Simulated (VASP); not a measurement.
# LaGe3Ir: structure and properties in VASP, part 2 of 5

Wanted: the relaxed cell of LaGe3Ir and its properties. The start is a computed cell from the Materials Project.

VASP 6.6.1; rev-vdW-DF2; plane waves and PAW (La, Ge_d, Ir).

So far. Step 2 (Relaxing cell and atoms (rev-vdW-DF2)): It ends with a largest force of 0.010 eV/Å and a pressure of 0.01 GPa. The relaxed cell has a = 4.450, c = 10.096 Å (conventional setting).

### 3. Single point with fields (rev-vdW-DF2)

The relaxed cell gets a fresh self-consistent run, on a basis set for its own volume, to fix the density and to check the remaining stress.

Contents of INCAR:

```
SYSTEM = LaGe3Ir
PREC = Accurate
ENCUT = 410
EDIFF = 1E-06
NELM = 100
ISMEAR = 0
SIGMA = 0.05
LREAL = .FALSE.
ALGO = Normal
GGA = MK
AGGAC = 0
LUSE_VDW = .TRUE.
PARAM1 = 0.1234
PARAM2 = 0.711357
ZAB_VDW = -1.8867
LASPH = .TRUE.
NBANDS = 38
LORBIT = 11
LWAVE = .FALSE.
LCHARG = .TRUE.
ISIF = 2
LELF = .TRUE.
LVHAR = .TRUE.
```

Contents of POSCAR:

```
LaGe3Ir
1.0
    0.0000000000     -4.4496803718      0.0000000000
   -4.4496803718      0.0000000000      0.0000000000
    2.2248401859     -2.2248401859     -5.0478798810
La Ge Ir
1 3 1
Direct
    0.5794644709      0.4205355291      0.8410710582
    0.3431712887      0.1568287113      0.3136574225
    0.8431712887      0.6568287113      0.3136574225
    0.9994738649      0.0005261351      0.0010522703
    0.2377565768      0.7622434232      0.5244868464
```

Contents of KPOINTS:

```
Automatic mesh
0
Gamma
7 7 7
0 0 0
```

The projector-augmented-wave data sets are La, Ge_d and Ir (PBE family, release 64).

Launch:

```console
> mpirun -np 4 vasp_std
```

Output:

```text
[banner, memory and clock lines left out]
running    4 mpi-ranks, on    1 nodes
 distrk:  each k-point on    4 cores,    1 groups
 distr:  one band on    1 cores,    4 groups

 POSCAR found type information on POSCAR LaGeIr
 POSCAR found :  3 types and       5 ions
 [... a notice as in an earlier step ...]

 [... a notice as in an earlier step ...]

 LDA part: xc-table for (Slater+PW92), standard interpolation
|                                                                             |
|           W    W    AA    RRRRR   N    N  II  N    N   GGGG   !!!           |
|           W    W   A  A   R    R  NN   N  II  NN   N  G    G  !!!           |
|           W    W  A    A  R    R  N N  N  II  N N  N  G       !!!           |
|           W WW W  AAAAAA  RRRRR   N  N N  II  N  N N  G  GGG   !            |
|           WW  WW  A    A  R   R   N   NN  II  N   NN  G    G                |
|           W    W  A    A  R    R  N    N  II  N    N   GGGG   !!!           |
|                                                                             |
|     The number of bands has been changed from the values supplied in        |
|     The orbitals not found in the WAVECAR file will be initialized with     |
|     random numbers, which is usually adequate. For correlated               |
|     calculations, however, you should redo the groundstate calculation.     |
|     I found NBANDS = 38. Now, NBANDS = 40.                                  |
|                                                                             |

 POSCAR, INCAR and KPOINTS ok, starting setup
 FFT: planning ... GRIDC
 FFT: planning ... GRID_SOFT
 FFT: planning ... GRID
 WAVECAR not read
 entering main loop
       N       E                     dE             d eps       ncg     rms          rms(c)
DAV:   1     0.607758700573E+03    0.60776E+03   -0.23671E+04  3728   0.328E+03
DAV:   2     0.118859102711E+03   -0.48890E+03   -0.44060E+03  3216   0.750E+02
DAV:   3    -0.646733617276E+01   -0.12533E+03   -0.11785E+03  3416   0.233E+02
DAV:   4    -0.182766999209E+02   -0.11809E+02   -0.11556E+02  5128   0.748E+01
DAV:   5    -0.188411968488E+02   -0.56450E+00   -0.56308E+00  5144   0.164E+01    0.125E+01
DAV:   6    -0.184700126451E+02    0.37118E+00   -0.79917E+00  5576   0.186E+01    0.412E+00
DAV:   7    -0.181457354514E+02    0.32428E+00   -0.29644E+00  4824   0.103E+01    0.353E+00
DAV:   8    -0.181092908640E+02    0.36445E-01   -0.36897E-01  4568   0.399E+00    0.819E-01
DAV:   9    -0.180997117221E+02    0.95791E-02   -0.13808E-01  4760   0.265E+00    0.360E-01
DAV:  10    -0.180983248508E+02    0.13869E-02   -0.17223E-02  5096   0.890E-01    0.801E-02
DAV:  11    -0.180984427384E+02   -0.11789E-03   -0.15899E-03  5096   0.264E-01    0.366E-02
DAV:  12    -0.180984545124E+02   -0.11774E-04   -0.90044E-05  4944   0.778E-02    0.163E-02
DAV:  13    -0.180984564215E+02   -0.19091E-05   -0.12566E-05  4824   0.327E-02    0.489E-03
DAV:  14    -0.180984564111E+02    0.10416E-07   -0.14134E-06  2936   0.209E-02
   1 F= -.18098456E+02 E0= -.18097357E+02  d E =-.219848E-02
```

Wall time 57 s (4 MPI ranks of Intel Xeon Platinum 8259CL at 2.50GHz (Skylake/Cascade Lake), shared host); peak memory 1.1 GiB.

From OUTCAR (step 3):

```text
  LATTYP: Found a body centered tetragonal cell.
 ALAT       =     4.4496803718
 C/A-ratio  =     2.2688730242

The static configuration has the point symmetry C_4v.

 Found     40 irreducible k-points:

   k-points           NKPTS =     40   k-points in BZ     NKDIM =     40   number of bands    NBANDS=     40

   ENCUT  =  410.0 eV  30.13 Ry    5.49 a.u.   7.35  7.35  9.82*2*pi/ulx,y,z

   NELECT =      62.0000    total number of electrons

 E-fermi :   8.1896

 k-point     1 :       0.0000    0.0000    0.0000
  band No.  band energies     occupation
    ...
     28       5.6005      2.00000
     29       6.7694      2.00000
     30       6.7694      2.00000
     31       8.1796      1.22358
     32       8.1796      1.22358
     33       9.4483      0.00000
     34       9.5318      0.00000
     35      10.0719      0.00000
     36      10.0870      0.00000
     37      10.0870      0.00000
    ...

 k-point     2 :       0.1429    0.0000    0.0000
  band No.  band energies     occupation
    ...
     28       5.6274      2.00000
     29       6.7610      2.00000
     30       6.8085      2.00000
     31       7.5164      2.00000
     32       7.9028      2.00000
     33       9.5512      0.00000
     34       9.7852      0.00000
     35      10.0658      0.00000
     36      10.0685      0.00000
     37      10.1175      0.00000
    ...

Total vdW correction in eV:      9.3621700

  Total        0.0347558      0.0347558      0.0190602      0.0000000      0.0000000      0.0000000
  in kB        0.5571486      0.5571486      0.3055431      0.0000000      0.0000000      0.0000000
  external PRESSURE =       0.4732801 kB  Pullay stress =       0.0000000 kB

  energy-cutoff  :      410.00
  volume of cell :       99.95
      direct lattice vectors                 reciprocal lattice vectors
     0.000000000 -4.449680372  0.000000000     0.000000000 -0.224735243  0.099051485
    -4.449680372  0.000000000  0.000000000    -0.224735243  0.000000000 -0.099051485
     2.224840186 -2.224840186 -5.047879881     0.000000000  0.000000000 -0.198102971

 POSITION                                       TOTAL-FORCE (eV/Angst)
 -----------------------------------------------------------------------------------
      0.00000     -4.44968     -4.24563         0.000000     -0.000000      0.008238
     -0.00000     -2.22484     -1.58330         0.000000     -0.000000     -0.003584
     -2.22484     -4.44968     -1.58330         0.000000     -0.000000     -0.003584
      0.00000     -4.44968     -0.00531         0.000000     -0.000000     -0.004240
     -2.22484     -2.22484     -2.64755        -0.000000      0.000000      0.003170
 -----------------------------------------------------------------------------------
    total drift:                                0.000488     -0.000487     -0.001646

  FREE ENERGIE OF THE ION-ELECTRON SYSTEM (eV)
  ---------------------------------------------------
  free  energy   TOTEN  =       -18.0984564111 eV

  energy  without entropy=      -18.0962579279  energy(sigma->0) =      -18.09735717

Total vdW correction in eV:      9.3621477

[... 3 parts as in an earlier step ...]

[... 7 further parts left out ...]
```

Numbers from this step:

```
electronic steps : 14
bands            : 40
pressure         : 0.04733 GPa
```

Valence electrons inside each PAW sphere by angular momentum. Sphere charges, by row:

```csv
atom,s (e),p (e),d (e),f (e),tot (e)
La1,1.996,5.638,0.692,0.17,8.496
Ge2,1.161,1.164,10.06,0,12.39
Ge3,1.161,1.164,10.06,0,12.39
Ge4,1.156,1.213,10.05,0,12.42
Ir5,0.668,0.658,7.2,0,8.526
```

Valence density in the ac plane of the conventional cell at fractional y = 0.000, with atoms of La and Ge and Ir within 0.2 Å of it. It is the smooth field of the valence electrons, not physical close to the nuclei.

Ten steps, logarithmic in the rise over the least value, from '0' (0 e/Å³) to '9' (16 e/Å³), each cell a mean:
```
98421000001368
64210000001235
32210000001123
43211000001234
55421110112345
65432222222355
55433466533345
43323799852234
22123799852112
11112467531111
11111122211111
43210111101234
55421000001355
14531000002453
45431000002454
44310000001244
22100000000112
00001122110000
00011466521000
00013699851100
11113799852111
22212467532122
76321222222257
98521111111379
```
Columns run along a (4.4 Å), rows up along c (10.1 Å), edges of the conventional cell, whose origin can differ from the input's. Atoms in or near the plane, at fractional coordinates: La at (0.00, 0.42), Ge at (0.50, 0.16), Ge at (0.50, 0.66), Ge at (0.00, 0.00), Ir at (0.00, 0.76).

Electrostatic potential energy in the ac plane of the conventional cell at fractional y = 0.000, with atoms of La and Ge and Ir within 0.2 Å of it. With pseudopotentials it is smooth inside the atoms' cores, unlike the true potential.

Values in eV, 24 rows by 14 columns, each cell a mean:
```
-55 -46 -27  -5   0   2   2   2   2   2  -1 -14 -38 -52
-32 -24  -9  -1   2   2   2   2   2   2   1  -3 -16 -29
 -7  -4  -1   1   3   3   3   2   3   3   2   0  -3  -6
-21 -15  -6   0   2   3   3   3   3   3   1  -3 -11 -19
-47 -38 -22  -6   1   2   2   2   2   2  -2 -13 -31 -44
-57 -48 -30 -10  -2  -2  -5  -6  -3  -1  -4 -19 -40 -54
-46 -38 -22  -8  -7 -21 -34 -37 -29 -13  -5 -13 -31 -43
-21 -16  -8  -4 -16 -40 -55 -57 -49 -29  -7  -5 -12 -19
 -2  -1   0  -2 -17 -41 -55 -58 -50 -30  -6  -1   0  -2
  1   1   1  -1  -6 -23 -37 -39 -31 -14  -2   0   1   1
 -5  -4  -2  -1  -1  -3  -6  -8  -4  -2  -1  -2  -3  -5
-29 -21 -11  -5  -1   0   1   1   1   0  -3  -8 -16 -26
-69 -63 -35 -12  -3   0   2   2   1  -1  -7 -21 -52 -68
-69 -69 -56 -18  -5   0   2   2   1  -2 -10 -34 -69 -69
-69 -68 -46 -15  -4   0   2   2   1  -2  -9 -28 -62 -69
-50 -39 -20  -8  -2   1   2   3   2   0  -4 -13 -29 -47
-11  -9  -5  -2   0   1   2   2   1   1  -1  -3  -7 -11
 -2  -1   0   0   0  -2  -5  -6  -3  -1   0   0  -1  -2
  1   1   1  -1  -6 -22 -35 -37 -29 -13  -2   1   1   1
  2   2   1  -2 -17 -40 -55 -57 -49 -29  -6   0   2   2
  0   1   0  -2 -17 -41 -55 -58 -50 -30  -7  -1   1   1
-12  -8  -2  -2  -6 -23 -37 -39 -31 -14  -3  -2  -4 -11
-44 -36 -17  -3  -1  -2  -6  -8  -4  -1  -2  -8 -28 -41
-59 -51 -31  -7   0   1   1   1   1   1  -2 -18 -42 -57
```
Columns run along a (4.4 Å; values clipped at the 3rd and 97th percentile), rows up along c (10.1 Å), edges of the conventional cell, whose origin can differ from the input's. Atoms in or near the plane, at fractional coordinates: La at (0.00, 0.42), Ge at (0.50, 0.16), Ge at (0.50, 0.66), Ge at (0.00, 0.00), Ir at (0.00, 0.76).

ELF in the ac plane of the conventional cell at fractional y = 0.000, with atoms of La and Ge and Ir within 0.2 Å of it. It is the smooth field of the valence electrons, not physical close to the nuclei.

Ten even steps from '0' (0.02) to '9' (0.86), each cell a mean:
```
23555322345542
55554210135555
55543200124555
33333211233333
00233444443310
00134555554200
00355544565410
23456422355433
44455422255544
33345544555333
32114666652112
87521456521368
89961122113899
48982000005995
79971000004898
99830011101699
64211344321135
00013555542100
00134444444210
11234322243321
44344322244444
55555544555555
34566666666553
22456666665532
```
Columns run along a (4.4 Å), rows up along c (10.1 Å), edges of the conventional cell, whose origin can differ from the input's. Atoms in or near the plane, at fractional coordinates: La at (0.00, 0.42), Ge at (0.50, 0.16), Ge at (0.50, 0.66), Ge at (0.00, 0.00), Ir at (0.00, 0.76).

In this run the pressure is 0.05 GPa, small enough to go on.

[end of part 2 of 5]

[Lines on the potential files, build, host, timing and source positions are cut from VASP's logs without a mark.]

[Logs are printed without paths, hosts, clocks, repeated set-up lines and the standing remarks that a program may print on its own settings, such as how far it seeks lower states.]

[Hosts, paths, dates, database ids (printed as entryN), source tags and the programs' standing remarks are cut or masked in the printed files.]

[A measured line is paired with the nearest computed mode of its activity, which favours agreement.]

[In band tables of VASP the shares of atoms and orbitals are scaled to a sum of 1 inside the atoms' spheres.]
